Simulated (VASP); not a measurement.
VASP ran on this input.

File POSCAR:
```
CoGa
1
    2.8800000000     0.0000000000     0.0000000000
    0.0000000000     2.8800000000     0.0000000000
    0.0000000000     0.0000000000     2.8800000000
Ga Co
1 1
Direct
  0.5000000000   0.5000000000   0.5000000000
  0.0000000000   0.0000000000   0.0000000000
```

KPOINTS:
```
Automatic mesh
0
Gamma
2 2 2
0 0 0
```

INCAR:
```
SYSTEM = CoGa
PREC = Accurate
ENCUT = 400
EDIFF = 1E-6
NELM = 25
ALGO = VeryFast
LREAL = .FALSE.
LASPH = .TRUE.
ISMEAR = 1
SIGMA = 0.1
GGA = PE
LMAXMIX = 4
LWAVE = .FALSE.
LCHARG = .FALSE.
ISIF = 2
HFSCREEN = 0.2
AEXX = 0.25
LHFCALC = .TRUE.
PRECFOCK = Fast
ISYM = 3
```

POTCAR, in this order: Ga_d Co (PBE.64 set). Program: vasp_std.

The resulting files:

standard output:
```
 POSCAR found type information on POSCAR GaCo
 POSCAR found :  2 types and       2 ions
 Reading from existing POTCAR
 Reading from existing POTCAR
 LDA part: xc-table for (Slater+PW92), standard interpolation
 POSCAR, INCAR and KPOINTS ok, starting setup
 WAVECAR not read
 entering main loop
       N       E                     dE             d eps       ncg     rms          rms(c)
RMM:   1    -0.829862827712E+03   -0.82986E+03   -0.95043E+03    60   0.204E+03
RMM:   2    -0.758730993281E+03    0.71132E+02   -0.12613E+03    60   0.346E+02
RMM:   3    -0.764619294079E+03   -0.58883E+01   -0.11832E+02    60   0.149E+02
RMM:   4    -0.767116225619E+03   -0.24969E+01   -0.32617E+01    60   0.798E+01
RMM:   5    -0.767641196691E+03   -0.52497E+00   -0.12644E+01    60   0.484E+01
RMM:   6    -0.768088349520E+03   -0.44715E+00   -0.57031E+00    60   0.301E+01
RMM:   7    -0.768307312859E+03   -0.21896E+00   -0.34547E+00    60   0.207E+01
RMM:   8    -0.768454409946E+03   -0.14710E+00   -0.28028E+00    60   0.166E+01
RMM:   9    -0.768703422182E+03   -0.24901E+00   -0.44833E+00   204   0.148E+01
RMM:  10    -0.768992223682E+03   -0.28880E+00   -0.26906E+00   197   0.957E+00
RMM:  11    -0.768993758463E+03   -0.15348E-02   -0.17728E+00   199   0.886E+00
RMM:  12    -0.768922080817E+03    0.71678E-01   -0.24454E+00   198   0.809E+00    0.557E+00
RMM:  13     0.893376358677E+02    0.85826E+03   -0.36118E+01   229   0.813E+01    0.151E+01
RMM:  14     0.884736139531E+02   -0.86402E+00   -0.32702E+01   210   0.676E+01    0.135E+01
RMM:  15     0.886763965844E+02    0.20278E+00   -0.45276E+01   214   0.761E+01    0.183E+01
RMM:  16     0.821398610310E+02   -0.65365E+01   -0.71634E+01   213   0.105E+02    0.281E+01
RMM:  17     0.775024942781E+02   -0.46374E+01   -0.12636E+02   218   0.117E+02    0.308E+01
RMM:  18     0.669131155953E+02   -0.10589E+02   -0.20351E+02   227   0.184E+02    0.518E+01
RMM:  19     0.759305379331E+02    0.90174E+01   -0.20567E+02   232   0.147E+02    0.338E+01
RMM:  20     0.748866856319E+02   -0.10439E+01   -0.13362E+02   227   0.157E+02    0.323E+01
RMM:  21     0.774098788748E+02    0.25232E+01   -0.17056E+02   224   0.135E+02    0.333E+01
RMM:  22     0.712757984743E+02   -0.61341E+01   -0.17513E+02   228   0.169E+02    0.372E+01
RMM:  23     0.764843618166E+02    0.52086E+01   -0.18947E+02   231   0.144E+02    0.347E+01
RMM:  24     0.736458069837E+02   -0.28386E+01   -0.15295E+02   228   0.168E+02    0.319E+01
RMM:  25     0.810157057808E+02    0.73699E+01   -0.17502E+02   227   0.138E+02

 -----------------------------------------------------------------------------
|                                                                             |
|           W    W    AA    RRRRR   N    N  II  N    N   GGGG   !!!           |
|           W    W   A  A   R    R  NN   N  II  NN   N  G    G  !!!           |
|           W    W  A    A  R    R  N N  N  II  N N  N  G       !!!           |
|           W WW W  AAAAAA  RRRRR   N  N N  II  N  N N  G  GGG   !            |
|           WW  WW  A    A  R   R   N   NN  II  N   NN  G    G                |
|           W    W  A    A  R    R  N    N  II  N    N   GGGG   !!!           |
|                                                                             |
|     The electronic self-consistency was not achieved in the given           |
|     number of steps (NELM). The forces and other quantities evaluated       |
|     might not be reliable so examine the results carefully. If you find     |
|     spurious results, we suggest increasing NELM, if you were close to      |
|     convergence or switching to a different ALGO or adjusting the           |
|     density mixing parameters otherwise.                                    |
|                                                                             |
 -----------------------------------------------------------------------------

   1 F= 0.81015706E+02 E0= 0.81018009E+02  d E =-.690874E-02
```

### OUTCAR
```
------------------------ aborting loop EDIFF was not reached (unconverged)  ----------------------------
  FORCE on cell =-STRESS in cart. coord.  units (eV):
  Direction    XX          YY          ZZ          XY          YZ          ZX
  --------------------------------------------------------------------------------------
  Total     -201.1754821   -201.1754821   -201.1754821      0.0000000      0.0000000     -0.0000000
  in kB   -13492.9891138 -13492.9891138 -13492.9891138      0.0000000      0.0000000     -0.0000000
  external PRESSURE =  -13492.9891138 kB  Pullay stress =       0.0000000 kB
  volume of cell :       23.89
      direct lattice vectors                 reciprocal lattice vectors
     2.880000000  0.000000000  0.000000000     0.347222222  0.000000000  0.000000000
     0.000000000  2.880000000  0.000000000     0.000000000  0.347222222  0.000000000
     0.000000000  0.000000000  2.880000000     0.000000000  0.000000000  0.347222222
 POSITION                                       TOTAL-FORCE (eV/Angst)
 -----------------------------------------------------------------------------------
      1.44000      1.44000      1.44000         0.000000      0.000000      0.000000
      0.00000      0.00000      0.00000         0.000000      0.000000      0.000000
 -----------------------------------------------------------------------------------
    total drift:                               -0.246555     -0.200867     -0.111702
  FREE ENERGIE OF THE ION-ELECTRON SYSTEM (eV)
  ---------------------------------------------------
  free  energy   TOTEN  =        81.0157057808 eV

  energy  without entropy=       81.0226145257  energy(sigma->0) =       81.01800870

  exchange ACFDT corr.  =        -0.09690437  see jH, gK, PRB 81, 115126
```
(Selected blocks of OUTCAR.)

Problem. Read input and log: which fault does this run have?
A. a hybrid functional was run with ALGO = VeryFast
B. ISPIN is misspelt, so the run is not spin-polarised
C. SIGMA is far too large
D. LDAUL, LDAUU and LDAUJ hold more entries than there are species

Solution. A, a hybrid functional was run with ALGO = VeryFast. The run did not converge; its last values are not results. Against the sound run, the energy per atom (σ→0) goes up by 47.046 eV/atom; the pressure decreases by 1339.26 GPa.

To mend it, set ALGO = Normal.

The mended run (HSE06 screened hybrid, plane waves, VASP's PBE PAW potentials (set 64)) converges, and its OSZICAR ends with
```
   1 F= -.13073251E+02 E0= -.13073976E+02  d E =0.217421E-02
```

The compound is CoGa in the CsCl type structure. The cell was not relaxed at this level. The run is not spin-polarised, so no magnetic state was tried.
